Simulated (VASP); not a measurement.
Input:

```
Rh
1.0
    0.00000     1.88059     1.94328
    1.90664     0.00000     1.94328
    1.90664     1.88059     0.00000
Rh
1
Direct
  0.00000   0.00000   0.00000
```

Calculation: PBE GGA, VASP's PBE PAW potentials (set 64) (plane waves; VASP). Run with 400 eV cut-off, 15×15×15 Γ-centred mesh, first-order Methfessel-Paxton smearing of 0.10 eV, potentials Rh_pv.

Task: Give the stress tensor in GPa (positive for a compressed cell).

Result: 
```
 1.37   0.00   0.00
 0.00   4.59   0.00
 0.00   0.00  -3.51
```
The pressure is its mean diagonal, 0.82 GPa.

The compound is Rh in the fcc structure. The cell was not relaxed at this level, and the lattice is strained from cubic to orthorhombic.
